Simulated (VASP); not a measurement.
**A VASP study of BaBi (LDA): structure first, properties next**

Aim: relax BaBi, then compute properties on the relaxed cell. The steps: relaxing cell and atoms (LDA), second relaxation, single point with fields (LDA), band structure (LDA), total and projected DOS (LDA), band structure (LDA + SOC), volume scan with LDA, fit for LDA and core-level energies (LDA). The cell is invented: it takes the structure of a Materials Project entry for SbPb (space group 65 there), with all of its atoms replaced by other elements, volume scaled by an estimate. It may not be a known or stable phase.

Main program and level: VASP 6.6.1; LDA; plane waves and PAW (Bi_d, Ba_sv), in the first sound run; inputs show where later runs differ.

### 1. Set-up

Before any relaxation, the start is as follows. Symmetry: Cmmm, No. 65, orthorhombic system. The conventional cell has a = 4.177 Å, b = 5.394 Å, c = 5.487 Å, α = 90.00°, β = 90.00°, γ = 90.00°. Nearest to Bi lie 4 Bi at 3.41 Å and 4 Ba at 3.45 Å. Ba has 4 Ba at 3.41 Å and 4 Bi at 3.45 Å nearest. It derives from SbPb. it takes the structure of a Materials Project entry for SbPb (space group 65 there), with all of its atoms replaced by other elements, volume scaled by an estimate. Farther neighbours are not listed.

Structure file:

```
Bi Ba
1.0
     2.08868   -2.69693    0.00000
     2.08868    2.69693    0.00000
     0.00000    0.00000    5.48725
Bi Ba
1 1
Direct
  0.50000 0.50000 0.50000
  0.00000 0.00000 0.00000
```

### 2. Relaxing cell and atoms (LDA)

Properties are meant for the cell that this level of theory prefers, so cell and atoms are relaxed first (ISIF = 3) until forces and stress are small; EDIFFG sets the threshold. LDA, the lowest rung, knows the local density alone.

Contents of INCAR:

```
SYSTEM = BaBi
PREC = Accurate
ENCUT = 400
EDIFF = 1E-06
NELM = 100
ISMEAR = 0
SIGMA = 0.05
LREAL = .FALSE.
ALGO = Normal
GGA = CA
NBANDS = 18
LORBIT = 11
LWAVE = .FALSE.
LCHARG = .FALSE.
IBRION = 2
NSW = 60
ISIF = 3
EDIFFG = -0.01
```

Contents of POSCAR:

```
BaBi
1.0
    2.0886760000     -2.6969270000      0.0000000000
    2.0886760000      2.6969270000      0.0000000000
    0.0000000000      0.0000000000      5.4872460000
Bi Ba
1 1
Direct
    0.5000000000      0.5000000000      0.5000000000
    0.0000000000      0.0000000000      0.0000000000
```

Contents of KPOINTS:

```
Automatic mesh
0
Gamma
7 7 4
0 0 0
```

PAW data sets: Bi_d and Ba_sv (LDA family, release 64).

Run with:

```
$ mpirun -np 1 vasp_std
```

The program printed:

```text
[banner, memory and clock lines left out]
running    1 mpi-ranks, on    1 nodes
 distrk:  each k-point on    1 cores,    1 groups
 distr:  one band on    1 cores,    1 groups

 POSCAR found type information on POSCAR BiBa
 POSCAR found :  2 types and       2 ions
 LDA part: xc-table for (Slater(with rela. corr.)+CA(PZ))
 , standard interpolation
 POSCAR, INCAR and KPOINTS ok, starting setup
 FFT: planning ... GRIDC
 FFT: planning ... GRID_SOFT
 FFT: planning ... GRID
 WAVECAR not read
 entering main loop
       N       E                     dE             d eps       ncg     rms          rms(c)
DAV:   1     0.202209114418E+03    0.20221E+03   -0.11107E+04  1728   0.123E+03
DAV:   2     0.590089731413E+01   -0.19631E+03   -0.19137E+03  1866   0.333E+02
DAV:   3    -0.764462291662E+01   -0.13546E+02   -0.13288E+02  2218   0.985E+01
DAV:   4    -0.806424366794E+01   -0.41962E+00   -0.41889E+00  2476   0.169E+01
DAV:   5    -0.807214932551E+01   -0.79057E-02   -0.79025E-02  2300   0.196E+00    0.573E+00
DAV:   6    -0.786382728359E+01    0.20832E+00   -0.69424E-01  2266   0.483E+00    0.282E+00
DAV:   7    -0.783716407163E+01    0.26663E-01   -0.51240E-02  2128   0.174E+00    0.122E+00
DAV:   8    -0.783198931125E+01    0.51748E-02   -0.17408E-02  2626   0.889E-01    0.996E-02
DAV:   9    -0.783189953611E+01    0.89775E-04   -0.10709E-03  2112   0.258E-01    0.666E-02
DAV:  10    -0.783188772740E+01    0.11809E-04   -0.95227E-05  2564   0.854E-02    0.918E-03
DAV:  11    -0.783188497702E+01    0.27504E-05   -0.15162E-05  1998   0.304E-02    0.459E-03
DAV:  12    -0.783188487166E+01    0.10536E-06   -0.95994E-07  1240   0.866E-03
   1 F= -.78318849E+01 E0= -.78310972E+01  d E =-.783188E+01
 curvature:   0.00 expect dE= 0.000E+00 dE for cont linesearch  0.000E+00
 trial: gam= 0.00000 g(F)=  0.191E-58 g(S)=  0.501E+00 ort = 0.000E+00 (trialstep = 0.100E+01)
 search vector abs. value=  0.501E+00
 bond charge predicted
       N       E                     dE             d eps       ncg     rms          rms(c)
DAV:   1    -0.137943876912E+02   -0.59625E+01   -0.19835E+02  1846   0.197E+02    0.118E+01
DAV:   2    -0.932978360594E+01    0.44646E+01   -0.12943E+01  2074   0.420E+01    0.549E+00
DAV:   3    -0.809036578343E+01    0.12394E+01   -0.42655E+00  2216   0.218E+01    0.960E-01
DAV:   4    -0.808048624157E+01    0.98795E-02   -0.19377E-01  2530   0.305E+00    0.642E-01
DAV:   5    -0.808095520676E+01   -0.46897E-03   -0.15745E-02  2458   0.110E+00    0.305E-01
DAV:   6    -0.808201650721E+01   -0.10613E-02   -0.70132E-03  2816   0.682E-01    0.840E-02
DAV:   7    -0.808204145358E+01   -0.24946E-04   -0.54751E-04  2072   0.183E-01    0.244E-02
DAV:   8    -0.808203649885E+01    0.49547E-05   -0.35956E-05  2528   0.498E-02    0.110E-02
DAV:   9    -0.808203585279E+01    0.64605E-06   -0.36837E-06  1988   0.189E-02
   2 F= -.80820359E+01 E0= -.80807269E+01  d E =-.250151E+00
[... from here on, the cycles between the ionic steps are left out ...]
   3 F= -.80850078E+01 E0= -.80834106E+01  d E =-.253123E+00
   4 F= -.83373775E+01 E0= -.83363187E+01  d E =-.252370E+00
   5 F= -.84170931E+01 E0= -.84156194E+01  d E =-.332085E+00
   6 F= -.84040712E+01 E0= -.84024792E+01  d E =-.319063E+00
   7 F= -.84120511E+01 E0= -.84109937E+01  d E =-.327043E+00
   8 F= -.84377845E+01 E0= -.84371392E+01  d E =-.352777E+00
   9 F= -.84331722E+01 E0= -.84321270E+01  d E =-.348164E+00
  10 F= -.84381392E+01 E0= -.84375005E+01  d E =-.353131E+00
  11 F= -.84697781E+01 E0= -.84688013E+01  d E =-.316390E-01
  12 F= -.84702717E+01 E0= -.84693247E+01  d E =-.321325E-01
  13 F= -.84845972E+01 E0= -.84839730E+01  d E =-.143255E-01
  14 F= -.84850030E+01 E0= -.84843394E+01  d E =-.147313E-01
  15 F= -.84850132E+01 E0= -.84843394E+01  d E =-.147415E-01
  16 F= -.84856517E+01 E0= -.84850362E+01  d E =-.638572E-03
  17 F= -.84856533E+01 E0= -.84850402E+01  d E =-.640135E-03
 curvature:  -0.75 expect dE=-0.193E-03 dE for cont linesearch -0.366E-05
 ZBRENT: accuracy reached
 trial: gam= 0.21211 g(F)=  0.938E-63 g(S)=  0.256E-03 ort = 0.684E-04 (trialstep = 0.137E+01)
 search vector abs. value=  0.328E-03
 bond charge predicted
       N       E                     dE             d eps       ncg     rms          rms(c)
DAV:   1    -0.848833893866E+01   -0.26856E-02   -0.11795E-01  1786   0.286E+00    0.241E-01
DAV:   2    -0.848662532107E+01    0.17136E-02   -0.32015E-03  2180   0.615E-01    0.140E-01
DAV:   3    -0.848584930611E+01    0.77601E-03   -0.22215E-03  2284   0.499E-01    0.269E-02
DAV:   4    -0.848585166626E+01   -0.23601E-05   -0.16939E-04  1974   0.119E-01    0.126E-02
DAV:   5    -0.848585036925E+01    0.12970E-05   -0.86626E-06  2662   0.270E-02    0.321E-03
DAV:   6    -0.848585031751E+01    0.51743E-07   -0.61232E-07  1038   0.550E-03
  18 F= -.84858503E+01 E0= -.84852763E+01  d E =-.197012E-03
 trial-energy change:   -0.000197  1 .order   -0.000192   -0.000371   -0.000012
 step:   1.4165(harm=  1.4203)  dis= 0.00000  next Energy=    -8.485851 (dE=-0.197E-03)
 reached required accuracy - stopping structural energy minimisation
```

Run time: 2 min. Hardware: 1 MPI rank of AMD EPYC 9R45, shared host; peak memory 0.14 GiB.

Lines that name or quote the potential files are left out of all logs, and their timing lines are given in words.

From OUTCAR (step 2):

```text
ion  position               nearest neighbor table
   1  0.500  0.500  0.500-   2 3.45   2 3.45   2 3.45   2 3.45   2 3.85   2 3.85   2 3.85   2 3.85

  LATTYP: Found a base centered orthorhombic cell.
 ALAT       =     4.1773520000
 B/A-ratio  =     1.2912136684
 C/A-ratio  =     1.3135704149

 Subroutine GETGRP returns: Found  8 space group operations
 (whereof  8 operations were pure point group operations)

The static configuration has the point symmetry D_2h.

 Found     48 irreducible k-points:

   k-points           NKPTS =     48   k-points in BZ     NKDIM =     48   number of bands    NBANDS=     18

   dimension x,y,z NGX =    24 NGY =   24 NGZ =   36
   dimension x,y,z NGXF=    48 NGYF=   48 NGZF=   72

   ENCUT  =  400.0 eV  29.40 Ry    5.42 a.u.   5.56  5.56  8.95*2*pi/ulx,y,z

   NELECT =      25.0000    total number of electrons

 k-points in reciprocal lattice and weights: Automatic mesh
   0.00000000  0.00000000  0.00000000       0.005
   0.14285714 -0.00000000  0.00000000       0.020
   0.28571429  0.00000000  0.00000000       0.020
   0.42857143  0.00000000  0.00000000       0.020
   0.14285714  0.14285714  0.00000000       0.010
   0.28571429  0.14285714  0.00000000       0.020
   0.42857143  0.14285714  0.00000000       0.020
  -0.42857143  0.14285714  0.00000000       0.020
  -0.28571429  0.14285714  0.00000000       0.020
[...]
0.42857143  0.42857143  0.50000000       0.010
  -0.42857143  0.42857143  0.50000000       0.010

 average (electrostatic) potential at core
       1-105.4463       2 -34.6113

 E-fermi :   4.7248

 k-point     1 :       0.0000    0.0000    0.0000
  band No.  band energies     occupation
    ...
      8      -8.2757      2.00000
      9      -8.2697      2.00000
     10      -6.1537      2.00000
     11       4.4595      2.00000
     12       4.7473      0.52369
     13       5.1046      0.00000
     14       6.0327      0.00000
     15       6.0476      0.00000
     16       7.5637      0.00000
     17       9.0790      0.00000
    ...

 k-point     2 :       0.1429   -0.0000    0.0000
  band No.  band energies     occupation
    ...
      8      -8.4951      2.00000
      9      -8.2541      2.00000
     10      -5.9232      2.00000
     11       4.1438      2.00000
     12       4.2307      2.00000
     13       4.9711      0.00000
     14       5.9365      0.00000
     15       6.0013      0.00000
     16       8.8902      0.00000
     17       9.1588      0.00000
    ...

 k-point     3 :       0.2857    0.0000    0.0000
  band No.  band energies     occupation
    ...
      8      -8.4315      2.00000
      9      -8.2120      2.00000
     10      -5.4462      2.00000
     11       2.4145      2.00000
     12       3.7475      2.00000
     13       5.3615      0.00000
     14       5.6723      0.00000
     15       7.4380      0.00000
     16       9.3097      0.00000
     17       9.6624      0.00000
    ...

  Total        0.0127077     -0.0066013      0.0004098      0.0000000      0.0000000      0.0000000
  in kB        0.2824821     -0.1467411      0.0091096      0.0000000      0.0000000      0.0000000
  external PRESSURE =       0.0482835 kB  Pullay stress =       0.0000000 kB

  energy-cutoff  :      400.00
  volume of cell :       72.08
      direct lattice vectors                 reciprocal lattice vectors
     2.768431497 -2.794548550  0.000000000     0.180607684 -0.178919776  0.000000000
     2.768431497  2.794548550  0.000000000     0.180607684  0.178919776  0.000000000
     0.000000000  0.000000000  4.658116171     0.000000000  0.000000000  0.214679060

 POSITION                                       TOTAL-FORCE (eV/Angst)
 -----------------------------------------------------------------------------------
      2.76843      0.00000      2.32906         0.000000      0.000000      0.000000
      0.00000      0.00000      0.00000         0.000000      0.000000      0.000000
 -----------------------------------------------------------------------------------
    total drift:                                0.000000      0.000000     -0.000000

  FREE ENERGIE OF THE ION-ELECTRON SYSTEM (eV)
  ---------------------------------------------------
  free  energy   TOTEN  =        -8.4858503175 eV

  energy  without entropy=       -8.4847023572  energy(sigma->0) =       -8.48527634

 reached required accuracy - stopping structural energy minimisation

 total charge
# of ion       s       p       d       tot
------------------------------------------
    1        1.475   1.554   9.880  12.909
    2        2.023   5.571   0.375   7.968
--------------------------------------------------
tot          3.498   7.125  10.254  20.877

[... 3 further parts left out ...]
```

CONTCAR:

```
BaBi
   1.00000000000000
     2.7684314970171027   -2.7945485501828427    0.0000000000000000
     2.7684314970171027    2.7945485501828427    0.0000000000000000
     0.0000000000000000    0.0000000000000000    4.6581161706244218
  Bi              Ba
     1     1
Direct
     0.5000000000000000    0.5000000000000000    0.5000000000000000
     0.0000000000000000    0.0000000000000000    0.0000000000000000
```

This run has no spin polarisation. Its electron count is odd, so without a moment it is a metal by construction. The k-mesh is coarse for a metal. Harder data sets than Ba_sv exist (the GW ones), and pressures, volumes and forces can shift noticeably with them. After so large a change of volume the plane waves of the start cell no longer fit, so the final stress carries a basis-set error. The run keeps the 8 symmetry operations of its start, so it cannot find a distortion of lower symmetry.

Step by step:

```tsv
step	energy less that of the first step (eV)	largest force (eV/Å)	pressure (GPa)	volume (Å³)
1	0.0000	0.0000	5.71	61.82
2	-0.2502	0.0000	-1.28	72.10
3	-0.2531	0.0000	-2.57	75.43
4	-0.5055	0.0000	-2.05	76.14
5	-0.5852	0.0000	-1.59	76.10
6	-0.5722	0.0000	-0.70	74.91
7	-0.5802	0.0000	-0.85	75.26
8	-0.6059	0.0000	-1.21	75.80
9	-0.6013	0.0000	-1.38	75.98
10	-0.6063	0.0000	-1.27	75.87
11	-0.6379	0.0000	0.43	71.67
12	-0.6384	0.0000	0.68	71.16
13	-0.6527	0.0000	0.25	71.54
14	-0.6531	0.0000	0.20	71.60
15	-0.6531	0.0000	0.18	71.62
16	-0.6538	0.0000	-0.09	72.18
17	-0.6538	0.0000	-0.07	72.20
18	-0.6540	0.0000	0.00	72.08
```

```tsv
cell as run	before	after	change
a (Å)	3.411	3.934	+15.3 %
b (Å)	3.411	3.934	+15.3 %
c (Å)	5.487	4.658	-15.1 %
γ (°)	104.49	90.54	-13.3 %
volume (Å³/atom)	30.91	36.04	+16.6 %
```

Final coordinates:

```xyz
2
Lattice="2.7684 -2.7945 0.0000 2.7684 2.7945 0.0000 0.0000 0.0000 4.6581" Properties=species:S:1:pos:R:3 pbc="T T T"
Bi    2.7684    0.0000    2.3291
Ba    0.0000    0.0000    0.0000
```

Numbers from this step:

```yaml
electrons: 25
bands: 18
irreducible_k_points: 48
symmetry_operations: 8
free_energy_toten: -8.486 eV
energy_at_zero_smearing: -8.485 eV
fermi_energy: 4.725 eV
pressure: 0.004828 GPa
metallic: yes
scf_cycles_over_all_ionic_steps: 127
```

It ends with forces that vanish by symmetry and a pressure of 0.00 GPa.

(Continued in part 2 of 5.)

[Lines on the potential files, build, host, timing and source positions are cut from VASP's logs without a mark.]

[Logs are printed without paths, hosts, clocks, repeated set-up lines and the standing remarks that a program may print on its own settings, such as how far it seeks lower states.]

[Hosts, paths, dates, database ids (printed as entryN), source tags and the programs' standing remarks are cut or masked in the printed files.]

[A measured line is paired with the nearest computed mode of its activity, which favours agreement.]

[In band tables of VASP the shares of atoms and orbitals are scaled to a sum of 1 inside the atoms' spheres.]
